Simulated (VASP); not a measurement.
```
CELL_PARAMETERS angstrom
      1.79167    -3.10326     0.00000
      1.79167     3.10326     0.00000
      0.00000     0.00000     5.63897
ATOMIC_POSITIONS crystal
  Tl 0.33333 0.66667 0.25000
  Tl 0.66667 0.33333 0.73670
```

Method: PBE GGA, VASP's PBE PAW potentials (set 64) (plane waves; VASP). Settings: 480 eV cut-off, 12×12×6 Γ-centred mesh, first-order Methfessel-Paxton smearing of 0.10 eV, potentials Tl_d.

Problem. Give the force on each atom (eV/Å).

Solution. 
```json
[
 {"atom": "Tl1", "Fx": "0.000", "Fy": "0.000", "Fz": "-0.195"},
 {"atom": "Tl2", "Fx": "0.000", "Fy": "0.000", "Fz": "0.195"}
]
```

Problem. Give the stress tensor in GPa (positive for a compressed cell).

Solution. 
```
0.21  0.00  0.00
0.00  0.21  0.00
0.00  0.00  0.03
```
The pressure is its mean diagonal, 0.15 GPa.

The compound is Tl in the hcp structure. This cell was strained or had an atom moved on purpose.
